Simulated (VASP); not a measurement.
OSZICAR of a VASP run on NbC (rock salt):

### OSZICAR
```
       N       E                     dE             d eps       ncg     rms          rms(c)
DAV:   1     0.164575723860E+03    0.16458E+03   -0.10104E+04  2504   0.159E+03
DAV:   2    -0.134756216994E+02   -0.17805E+03   -0.17060E+03  2780   0.527E+02
DAV:   3    -0.236262566278E+02   -0.10151E+02   -0.96748E+01  3648   0.101E+02
DAV:   4    -0.242897463387E+02   -0.66349E+00   -0.65980E+00  3784   0.260E+01
DAV:   5    -0.243185938054E+02   -0.28847E-01   -0.28538E-01  3828   0.442E+00    0.130E+01
DAV:   6    -0.206861464296E+02    0.36324E+01   -0.19533E+01  3896   0.388E+01    0.389E+00
DAV:   7    -0.205513012361E+02    0.13485E+00   -0.79616E-01  3612   0.962E+00    0.229E+00
DAV:   8    -0.205489884143E+02    0.23128E-02   -0.12030E-01  3388   0.383E+00    0.668E-01
DAV:   9    -0.205461283646E+02    0.28600E-02   -0.23461E-02  3360   0.122E+00    0.312E-01
DAV:  10    -0.205464785279E+02   -0.35016E-03   -0.15610E-03  3816   0.486E-01    0.119E-01
DAV:  11    -0.205463854344E+02    0.93094E-04   -0.59388E-04  3056   0.182E-01    0.251E-02
DAV:  12    -0.205463857332E+02   -0.29880E-06   -0.40611E-05  3816   0.973E-02    0.934E-03
DAV:  13    -0.205463851801E+02    0.55306E-06   -0.21555E-06  3904   0.138E-02    0.617E-03
DAV:  14    -0.205463853388E+02   -0.15864E-06   -0.55311E-07  3108   0.140E-02    0.536E-03
DAV:  15    -0.205463852946E+02    0.44134E-07   -0.41212E-08  1648   0.365E-03
   1 F= -.19140912E+02 E0= -.19140631E+02  d E =-.191409E+02
       N       E                     dE             d eps       ncg     rms          rms(c)
DAV:   1    -0.216503149139E+02   -0.11039E+01   -0.46541E+01  2588   0.110E+02    0.107E+01
DAV:   2    -0.204565921459E+02    0.11937E+01   -0.32677E+00  3024   0.289E+01    0.347E+00
DAV:   3    -0.202499694619E+02    0.20662E+00   -0.11969E+00  4048   0.115E+01    0.157E+00
DAV:   4    -0.202759613102E+02   -0.25992E-01   -0.57377E-02  3236   0.216E+00    0.763E-01
DAV:   5    -0.202917490999E+02   -0.15788E-01   -0.55207E-02  4248   0.226E+00    0.838E-01
DAV:   6    -0.203001043198E+02   -0.83552E-02   -0.13342E-02  4472   0.106E+00    0.244E-01
DAV:   7    -0.202996447230E+02    0.45960E-03   -0.22821E-03  3800   0.494E-01    0.662E-02
DAV:   8    -0.202996073696E+02    0.37353E-04   -0.13595E-04  3888   0.155E-01    0.145E-02
DAV:   9    -0.202996115716E+02   -0.42019E-05   -0.23918E-05  4256   0.348E-02    0.852E-03
DAV:  10    -0.202996090758E+02    0.24958E-05   -0.98062E-06  3976   0.311E-02    0.140E-03
DAV:  11    -0.202996089966E+02    0.79171E-07   -0.18038E-07  2220   0.547E-03
   2 F= -.19033434E+02 E0= -.19033129E+02  d E =0.107477E+00
       N       E                     dE             d eps       ncg     rms          rms(c)
DAV:   1    -0.211265562241E+02   -0.82695E+00   -0.22286E+01  2652   0.780E+01    0.634E+00
DAV:   2    -0.206325661620E+02    0.49399E+00   -0.22332E+00  3280   0.226E+01    0.256E+00
DAV:   3    -0.205111763651E+02    0.12139E+00   -0.33628E-01  4184   0.621E+00    0.603E-01
DAV:   4    -0.205150126856E+02   -0.38363E-02   -0.76376E-02  4288   0.244E+00    0.598E-01
DAV:   5    -0.205205709850E+02   -0.55583E-02   -0.35731E-03  3444   0.567E-01    0.373E-01
DAV:   6    -0.205265728640E+02   -0.60019E-02   -0.18178E-02  4576   0.105E+00    0.847E-02
DAV:   7    -0.205265103332E+02    0.62531E-04   -0.43935E-04  3088   0.212E-01    0.289E-02
DAV:   8    -0.205265065852E+02    0.37480E-05   -0.78022E-05  4528   0.808E-02    0.149E-02
DAV:   9    -0.205265104295E+02   -0.38444E-05   -0.27069E-06  2856   0.229E-02    0.298E-03
DAV:  10    -0.205265110963E+02   -0.66676E-06   -0.41991E-07  3908   0.480E-03    0.192E-03
DAV:  11    -0.205265112401E+02   -0.14379E-06   -0.22704E-08  1524   0.240E-03    0.932E-04
DAV:  12    -0.205265112984E+02   -0.58257E-07   -0.11763E-08  1448   0.177E-03
   3 F= -.19163459E+02 E0= -.19163163E+02  d E =-.225469E-01
       N       E                     dE             d eps       ncg     rms          rms(c)
DAV:   1    -0.205255729326E+02    0.93831E-03   -0.23565E-03  2672   0.790E-01    0.685E-02
DAV:   2    -0.205255146744E+02    0.58258E-04   -0.20652E-04  3108   0.222E-01    0.247E-02
DAV:   3    -0.205255029491E+02    0.11725E-04   -0.42537E-05  4412   0.694E-02    0.759E-03
DAV:   4    -0.205255045934E+02   -0.16444E-05   -0.42224E-06  4324   0.176E-02    0.595E-03
DAV:   5    -0.205255071605E+02   -0.25671E-05   -0.29782E-06  4584   0.139E-02    0.231E-03
DAV:   6    -0.205255071254E+02    0.35090E-07   -0.51972E-08  1656   0.252E-03
   4 F= -.19163474E+02 E0= -.19163178E+02  d E =-.225626E-01
```

Task: Which electronic solver shows in the log?

Result: It is blocked Davidson (ALGO = Normal, or the opening steps of other solvers). The INCAR had ALGO = Normal.

Task: Can the final energy be trusted as converged?

Result: The calculation finished and met its thresholds. It stopped with EDIFF = 1E-7, NELM = 100, NSW = 40 and EDIFFG = -0.01 after 4 ionic steps (PBE GGA, plane waves, VASP's PBE PAW potentials (set 64)). Energy and stress use the plane-wave basis of the starting cell.

The compound is NbC in the rock salt structure. This run relaxes it under an external pressure of 10 GPa. Symmetry was kept, so distortions that lower it aren't found. The electron count is odd and the run is not spin-polarised, which forces a metal.
